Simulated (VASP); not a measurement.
Computed with PBEsol GGA, VASP's PBE PAW potentials (set 64) (plane waves; VASP).

The input files of a VASP run:

### INCAR
```
ALGO=Normal
EDIFF=1E-7
EDIFFG=-0.01
ENCUT=480
GGA=PS
IBRION=2
ISIF=3
ISMEAR=1
LASPH=T
LCHARG=F
LMAXMIX=6
LREAL=F
LWAVE=F
NELM=100
NSW=40
PREC=Accurate
PSTRESS=10
SIGMA=0.1
SYSTEM=HgSe
```

**POSCAR**
```
HgSe
1
    0.0000000000     3.0535056321     3.0535056321
    3.0535056321     0.0000000000     3.0535056321
    3.0535056321     3.0535056321     0.0000000000
Hg Se
1 1
Direct
  0.0000000000   0.0000000000   0.0000000000
  0.2500000000   0.2500000000   0.2500000000
```

**KPOINTS**
```
Automatic mesh
0
Gamma
10 10 10
0 0 0
```

POTCAR, in this order: Hg Se (PBE.64 set). Program: vasp_std.

The resulting files:

File OUTCAR:
```
 ion  position               nearest neighbor table
   1  0.000  0.000  0.000-   2 2.64   2 2.64   2 2.64   2 2.64
   2  0.250  0.250  0.250-   1 2.64   1 2.64   1 2.64   1 2.64
  LATTYP: Found a face centered cubic cell.
 ALAT       =     6.1070112642
 Subroutine PRICEL returns:
 Original cell was already a primitive cell.
 Subroutine GETGRP returns: Found 24 space group operations
The static configuration has the point symmetry T_d .
The dynamic configuration has the point symmetry T_d .
 Subroutine INISYM returns: Found 24 space group operations
 Subroutine IBZKPT returns following result:
 Found     47 irreducible k-points:

 Following reciprocal coordinates:
            Coordinates               Weight
  0.000000  0.000000  0.000000      1.000000
  0.100000  0.000000  0.000000      8.000000
  0.200000  0.000000  0.000000      8.000000
  0.300000  0.000000  0.000000      8.000000
  0.400000  0.000000  0.000000      8.000000
  0.500000  0.000000  0.000000      4.000000
  0.100000  0.100000  0.000000      6.000000
  0.200000  0.100000  0.000000     24.000000
  0.300000  0.100000  0.000000     24.000000
  0.400000  0.100000  0.000000     24.000000
  0.500000  0.100000  0.000000     24.000000
 -0.400000  0.100000  0.000000     24.000000
 -0.300000  0.100000  0.000000     24.000000
 -0.200000  0.100000  0.000000     24.000000
 -0.100000  0.100000  0.000000     12.000000
  0.200000  0.200000  0.000000      6.000000
  0.300000  0.200000  0.000000     24.000000
  0.400000  0.200000  0.000000     24.000000
  0.500000  0.200000  0.000000     24.000000
 -0.400000  0.200000  0.000000     24.000000
 -0.300000  0.200000  0.000000     24.000000
 -0.200000  0.200000  0.000000     12.000000
  0.300000  0.300000  0.000000      6.000000
  0.400000  0.300000  0.000000     24.000000
...
```

**OSZICAR**
```
       N       E                     dE             d eps       ncg     rms          rms(c)
DAV:   1     0.109110776116E+03    0.10911E+03   -0.82640E+03  1222   0.116E+03
DAV:   2    -0.619416332398E+00   -0.10973E+03   -0.10391E+03  1392   0.273E+02
DAV:   3    -0.509673100006E+01   -0.44773E+01   -0.44601E+01  1472   0.575E+01
DAV:   4    -0.511961865804E+01   -0.22888E-01   -0.22885E-01  1322   0.421E+00
DAV:   5    -0.511974718208E+01   -0.12852E-03   -0.12852E-03  1427   0.297E-01    0.805E+00
DAV:   6    -0.482198637791E+01    0.29776E+00   -0.63556E-01  1631   0.126E+01    0.621E+00
DAV:   7    -0.480958675999E+01    0.12400E-01   -0.13536E-01  1312   0.310E+00    0.275E+00
DAV:   8    -0.480722144026E+01    0.23653E-02   -0.18132E-02  1277   0.197E+00    0.220E-01
DAV:   9    -0.480690671888E+01    0.31472E-03   -0.22202E-03  1422   0.768E-01    0.711E-02
DAV:  10    -0.480689747056E+01    0.92483E-05   -0.15916E-04  1292   0.163E-01    0.301E-02
DAV:  11    -0.480690487228E+01   -0.74017E-05   -0.51961E-05  1317   0.959E-02    0.236E-02
DAV:  12    -0.480690250039E+01    0.23719E-05   -0.10996E-05  1345   0.507E-02    0.632E-03
DAV:  13    -0.480690253535E+01   -0.34959E-07   -0.79779E-07  1282   0.655E-03
   1 F= -.44515040E+01 E0= -.44515740E+01  d E =-.445150E+01
```

**OUTCAR**
```
------------------------ aborting loop because EDIFF is reached ----------------------------------------
  FORCE on cell =-STRESS in cart. coord.  units (eV):
  Direction    XX          YY          ZZ          XY          YZ          ZX
  --------------------------------------------------------------------------------------
  Total        0.3549584      0.3549584      0.3549584      0.0000000     -0.0000000      0.0000000
  in kB        9.9876167      9.9876167      9.9876167      0.0000000     -0.0000000      0.0000000
  external PRESSURE =      -0.0123833 kB  Pullay stress =      10.0000000 kB
  volume of cell :       56.94
      direct lattice vectors                 reciprocal lattice vectors
     0.000000000  3.053505632  3.053505632    -0.163746218  0.163746218  0.163746218
     3.053505632  0.000000000  3.053505632     0.163746218 -0.163746218  0.163746218
     3.053505632  3.053505632  0.000000000     0.163746218  0.163746218 -0.163746218
  FREE ENERGIE OF THE ION-ELECTRON SYSTEM (eV)
  ---------------------------------------------------
  free  energy   TOTEN  =        -4.8069025354 eV

  energy  without entropy=       -4.8071125613  energy(sigma->0) =       -4.80697254
  enthalpy is  TOTEN    =        -4.4515040362 eV   P V=        0.3553984991

 reached required accuracy - stopping structural energy minimisation
```
(Selected blocks of OUTCAR.)

The compound is HgSe in the zinc blende structure. It was relaxed first under an external pressure of 1 GPa.
